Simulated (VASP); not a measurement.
Calculation: LDA (Ceperley-Alder, Perdew-Zunger), VASP's LDA PAW potentials (set 64) (plane waves; VASP).

VASP ran on this input.

**INCAR**
```
! general
SYSTEM  = Mg3Sb2
PREC    = Accurate
ENCUT   = 500
LREAL   = .FALSE.   ! projection in real space or not
LASPH   = .TRUE.   ! aspherical one-centre terms

! electronic loop
EDIFF   = 1E-6   ! SCF stop (eV)
NELM    = 100   ! most electronic steps
ALGO    = Normal   ! blocked Davidson
LMAXMIX = 4

! smearing
ISMEAR  = 1
SIGMA   = 0.1   ! width (eV)

! ions
IBRION  = 2
NSW     = 40   ! most ionic steps
ISIF    = 3
EDIFFG  = -0.02
PSTRESS = 200   ! kbar

! output
LWAVE   = .FALSE.
LCHARG  = .FALSE.
```

**KPOINTS**
```
Automatic mesh
0
Gamma
8 8 5
0 0 0
```

### POSCAR
```
Mg3Sb2
1.0
  2.1446435741  -3.7146320544   0.0000000000
  2.1446435741   3.7146320544   0.0000000000
  0.0000000000   0.0000000000   6.7297620579
Mg Sb
3 2
Cart
  4.2892871482   0.0000000000   0.0000000000
  2.1446435741   1.2382131612   4.2427184296
  2.1446435741  -1.2382131612   2.4870436283
  2.1446435741   1.2382131612   1.4601869030
  2.1446435741  -1.2382131612   5.2695751549
```

POTCAR, in this order: Mg Sb (LDA.64 set). Program: vasp_std.

What VASP printed:

**OUTCAR**
```
 ion  position               nearest neighbor table
   1  0.000  0.000  0.000-   4 2.87   5 2.87   5 2.87   4 2.87   5 2.87   4 2.87   2 3.51   3 3.51
                             3 3.51   2 3.51   2 3.51   3 3.51
   2  0.333  0.667  0.630-   5 2.68   5 2.68   5 2.68   4 2.78   3 3.04   3 3.04   3 3.04   1 3.51
                             1 3.51   1 3.51
   3  0.667  0.333  0.370-   4 2.68   4 2.68   4 2.68   5 2.78   2 3.04   2 3.04   2 3.04   1 3.51
                             1 3.51   1 3.51
   4  0.333  0.667  0.217-   3 2.68   3 2.68   3 2.68   2 2.78   1 2.87   1 2.87   1 2.87
   5  0.667  0.333  0.783-   2 2.68   2 2.68   2 2.68   3 2.78   1 2.87   1 2.87   1 2.87
  LATTYP: Found a hexagonal cell.
 ALAT       =     4.2892875119
 C/A-ratio  =     1.5689696807
 Subroutine PRICEL returns:
 Original cell was already a primitive cell.
 Subroutine GETGRP returns: Found 12 space group operations
The static configuration has the point symmetry D_3d.
The dynamic configuration has the point symmetry D_3d.
 Subroutine INISYM returns: Found 12 space group operations
 Subroutine IBZKPT returns following result:
 Found     40 irreducible k-points:

 Following reciprocal coordinates:
            Coordinates               Weight
  0.000000  0.000000  0.000000      1.000000
  0.125000  0.000000  0.000000      6.000000
  0.250000  0.000000  0.000000      6.000000
  0.375000  0.000000  0.000000      6.000000
  0.500000  0.000000  0.000000      3.000000
  0.125000  0.125000  0.000000      6.000000
  0.250000  0.125000  0.000000     12.000000
  0.375000  0.125000  0.000000     12.000000
  0.250000  0.250000  0.000000      6.000000
  0.375000  0.250000  0.000000      6.000000
  0.000000  0.000000  0.200000      2.000000
  0.125000  0.000000  0.200000      6.000000
  0.000000  0.125000  0.200000      6.000000
  0.250000  0.000000  0.200000      6.000000
  0.000000  0.250000  0.200000      6.000000
  0.375000  0.000000  0.200000      6.000000
  0.000000  0.375000  0.200000      6.000000
...
```

**OSZICAR**
```
       N       E                     dE             d eps       ncg     rms          rms(c)
DAV:   1     0.577662322725E+02    0.57766E+02   -0.52940E+03   960   0.100E+03
DAV:   2    -0.124418814768E+02   -0.70208E+02   -0.65256E+02  1152   0.151E+02
DAV:   3    -0.171506930023E+02   -0.47088E+01   -0.44805E+01  1240   0.418E+01
DAV:   4    -0.172327730626E+02   -0.82080E-01   -0.81985E-01  1128   0.600E+00
DAV:   5    -0.172338861517E+02   -0.11131E-02   -0.11130E-02  1172   0.857E-01    0.518E+00
DAV:   6    -0.167367656307E+02    0.49712E+00   -0.61966E-01  1016   0.382E+00    0.323E+00
DAV:   7    -0.166158519574E+02    0.12091E+00   -0.44496E-01  1116   0.330E+00    0.110E+00
DAV:   8    -0.166109704907E+02    0.48815E-02   -0.21816E-02  1064   0.940E-01    0.503E-02
DAV:   9    -0.166109015558E+02    0.68935E-04   -0.92141E-04  1164   0.224E-01    0.260E-02
DAV:  10    -0.166109069297E+02   -0.53739E-05   -0.84444E-05  1136   0.614E-02    0.113E-02
DAV:  11    -0.166109078060E+02   -0.87634E-06   -0.40244E-06  1144   0.138E-02
   1 F= -.32258563E+01 E0= -.32258554E+01  d E =-.322586E+01
       N       E                     dE             d eps       ncg     rms          rms(c)
DAV:   1    -0.150135547289E+02    0.15974E+01   -0.18168E+01  1048   0.245E+01    0.428E+00
DAV:   2    -0.142993416144E+02    0.71421E+00   -0.10238E+00  1056   0.632E+00    0.244E+00
DAV:   3    -0.140741940032E+02    0.22515E+00   -0.70223E-01  1000   0.421E+00    0.879E-01
DAV:   4    -0.140701332672E+02    0.40607E-02   -0.16630E-02  1108   0.995E-01    0.780E-01
DAV:   5    -0.140650026505E+02    0.51306E-02   -0.21498E-03  1132   0.326E-01    0.964E-02
DAV:   6    -0.140648412317E+02    0.16142E-03   -0.44785E-04  1052   0.124E-01    0.697E-02
DAV:   7    -0.140648376676E+02    0.35642E-05   -0.15191E-05  1116   0.287E-02    0.183E-02
DAV:   8    -0.140648374624E+02    0.20517E-06   -0.17114E-06   648   0.814E-03
   2 F= -.30914807E+01 E0= -.30914648E+01  d E =0.134376E+00
       N       E                     dE             d eps       ncg     rms          rms(c)
DAV:   1    -0.160457543644E+02   -0.19809E+01   -0.49478E+00  1048   0.120E+01    0.217E+00
DAV:   2    -0.158274770984E+02    0.21828E+00   -0.36079E-01  1024   0.364E+00    0.127E+00
DAV:   3    -0.157671345554E+02    0.60343E-01   -0.18728E-01  1040   0.214E+00    0.306E-01
DAV:   4    -0.157654666552E+02    0.16679E-02   -0.40452E-03  1092   0.493E-01    0.305E-01
DAV:   5    -0.157640466193E+02    0.14200E-02   -0.55648E-04  1128   0.161E-01    0.214E-02
DAV:   6    -0.157640186192E+02    0.28000E-04   -0.12862E-04  1048   0.642E-02    0.154E-02
DAV:   7    -0.157640184799E+02    0.13929E-06   -0.33577E-06  1156   0.146E-02
   3 F= -.35405116E+01 E0= -.35403356E+01  d E =-.314655E+00
       N       E                     dE             d eps       ncg     rms          rms(c)
DAV:   1    -0.157417365540E+02    0.22282E-01   -0.15529E-03  1048   0.214E-01    0.393E-02
DAV:   2    -0.157416683854E+02    0.68169E-04   -0.10886E-04  1012   0.631E-02    0.227E-02
DAV:   3    -0.157416508744E+02    0.17511E-04   -0.53381E-05  1020   0.360E-02    0.540E-03
DAV:   4    -0.157416502773E+02    0.59711E-06   -0.10864E-06   652   0.839E-03
   4 F= -.35406612E+01 E0= -.35404740E+01  d E =-.314805E+00
       N       E                     dE             d eps       ncg     rms          rms(c)
DAV:   1    -0.157186837816E+02    0.22967E-01   -0.15549E-03  1052   0.216E-01    0.385E-02
DAV:   2    -0.157186142194E+02    0.69562E-04   -0.10996E-04  1012   0.633E-02    0.218E-02
DAV:   3    -0.157185964540E+02    0.17765E-04   -0.53876E-05  1056   0.362E-02    0.577E-03
DAV:   4    -0.157185958534E+02    0.60065E-06   -0.10728E-06   644   0.838E-03
   5 F= -.35405464E+01 E0= -.35403487E+01  d E =-.314690E+00
       N       E                     dE             d eps       ncg     rms          rms(c)
DAV:   1    -0.157103612623E+02    0.82352E-02   -0.86322E-02   988   0.204E+00    0.606E-02
DAV:   2    -0.157105574602E+02   -0.19620E-03   -0.36161E-03  1120   0.433E-01    0.263E-02
DAV:   3    -0.157105237915E+02    0.33669E-04   -0.10627E-04  1104   0.748E-02    0.117E-02
DAV:   4    -0.157105213989E+02    0.23927E-05   -0.15893E-05  1132   0.256E-02    0.557E-03
DAV:   5    -0.157105209910E+02    0.40782E-06   -0.57628E-07   544   0.559E-03
   6 F= -.35453373E+01 E0= -.35450969E+01  d E =-.479093E-02
       N       E                     dE             d eps       ncg     rms          rms(c)
DAV:   1    -0.156979568302E+02    0.12565E-01   -0.10354E-01   984   0.223E+00    0.659E-02
DAV:   2    -0.156981957431E+02   -0.23891E-03   -0.43246E-03  1128   0.474E-01    0.289E-02
DAV:   3    -0.156981552855E+02    0.40458E-04   -0.12589E-04  1104   0.813E-02    0.128E-02
DAV:   4    -0.156981523683E+02    0.29172E-05   -0.18704E-05  1136   0.278E-02    0.630E-03
DAV:   5    -0.156981518862E+02    0.48206E-06   -0.65548E-07   548   0.601E-03
   7 F= -.35470552E+01 E0= -.35467795E+01  d E =-.650886E-02
       N       E                     dE             d eps       ncg     rms          rms(c)
DAV:   1    -0.157552166230E+02   -0.57064E-01   -0.10860E-02  1032   0.603E-01    0.962E-02
DAV:   2    -0.157547991075E+02    0.41752E-03   -0.66728E-04  1048   0.161E-01    0.558E-02
DAV:   3    -0.157546888950E+02    0.11021E-03   -0.33518E-04  1048   0.906E-02    0.135E-02
DAV:   4    -0.157546854171E+02    0.34779E-05   -0.78965E-06  1100   0.217E-02    0.130E-02
DAV:   5    -0.157546826443E+02    0.27728E-05   -0.10803E-06   560   0.736E-03    0.100E-03
DAV:   6    -0.157546825996E+02    0.44760E-07   -0.33208E-07   504   0.411E-03
   8 F= -.35471701E+01 E0= -.35469066E+01  d E =-.114889E-03
       N       E                     dE             d eps       ncg     rms          rms(c)
DAV:   1    -0.157302505052E+02    0.24432E-01   -0.20863E-03  1028   0.264E-01    0.420E-02
DAV:   2    -0.157301704394E+02    0.80066E-04   -0.12788E-04  1044   0.707E-02    0.243E-02
DAV:   3    -0.157301493452E+02    0.21094E-04   -0.63433E-05  1024   0.395E-02    0.595E-03
DAV:   4    -0.157301486585E+02    0.68673E-06   -0.13833E-06   764   0.941E-03
   9 F= -.35473527E+01 E0= -.35470836E+01  d E =-.297502E-03
       N       E                     dE             d eps       ncg     rms          rms(c)
DAV:   1    -0.157254678726E+02    0.46815E-02   -0.13512E-03   984   0.270E-01    0.119E-02
DAV:   2    -0.157254696623E+02   -0.17897E-05   -0.75624E-05  1140   0.624E-02    0.616E-03
DAV:   3    -0.157254685016E+02    0.11607E-05   -0.38081E-06  1048   0.125E-02    0.212E-03
DAV:   4    -0.157254683857E+02    0.11591E-06   -0.25487E-07   516   0.353E-03
  10 F= -.35475353E+01 E0= -.35472649E+01  d E =-.182578E-03
```

File OUTCAR:
```
------------------------ aborting loop because EDIFF is reached ----------------------------------------
  FORCE on cell =-STRESS in cart. coord.  units (eV):
  Direction    XX          YY          ZZ          XY          YZ          ZX
  --------------------------------------------------------------------------------------
  Total       12.1271205     12.1271268     12.2175209      0.0000000     -0.0000000      0.0000000
  in kB      199.1654979    199.1656015    200.6501573      0.0000000     -0.0000000      0.0000000
  external PRESSURE =      -0.3395811 kB  Pullay stress =     200.0000000 kB
  volume of cell :       97.56
      direct lattice vectors                 reciprocal lattice vectors
     2.079358267 -3.601555103  0.000000000     0.240458803 -0.138828919  0.000000000
     2.079358267  3.601555103 -0.000000000     0.240458803  0.138828919  0.000000000
    -0.000000000  0.000000000  6.513355559     0.000000000  0.000000000  0.153530694
 POSITION                                       TOTAL-FORCE (eV/Angst)
 -----------------------------------------------------------------------------------
      4.15872      0.00000     -0.00000         0.000000      0.000000     -0.000000
      2.07936      1.20052      4.09574         0.000000      0.000000     -0.016228
      2.07936     -1.20052      2.41762         0.000000      0.000000      0.016228
      2.07936      1.20052      1.39012        -0.000000     -0.000000     -0.000948
      2.07936     -1.20052      5.12324        -0.000000      0.000000      0.000948
 -----------------------------------------------------------------------------------
    total drift:                                0.000000     -0.000000     -0.000000
  FREE ENERGIE OF THE ION-ELECTRON SYSTEM (eV)
  ---------------------------------------------------
  free  energy   TOTEN  =       -15.7254683857 eV

  energy  without entropy=      -15.7246569894  energy(sigma->0) =      -15.72519792
  enthalpy is  TOTEN    =        -3.5475353200 eV   P V=       12.1779330657

 reached required accuracy - stopping structural energy minimisation
```
(Selected blocks of OUTCAR.)

File CONTCAR:
```
Mg3Sb2
   1.00000000000000
     2.0793582670048125   -3.6015551026496300    0.0000000000000000
     2.0793582670048125    3.6015551026496300   -0.0000000000000000
    -0.0000000000000000    0.0000000000000000    6.5133555594373318
  Mg              Sb
     3     2
Direct
     1.0000000000000000    1.0000000000000000    0.0000000000000000
     0.3333330000000032    0.6666669999999968    0.6288218465675895
     0.6666669999999968    0.3333330000000032    0.3711781534324104
     0.3333330000000032    0.6666669999999968    0.2134254976012579
     0.6666669999999968    0.3333330000000032    0.7865745023987422
```

Energy and stress use the plane-wave basis of the starting cell.

The compound is Mg3Sb2 in the a-la2o3 structure. This run relaxes it under an external pressure of 20 GPa. Symmetry was kept, so distortions that lower it aren't found.
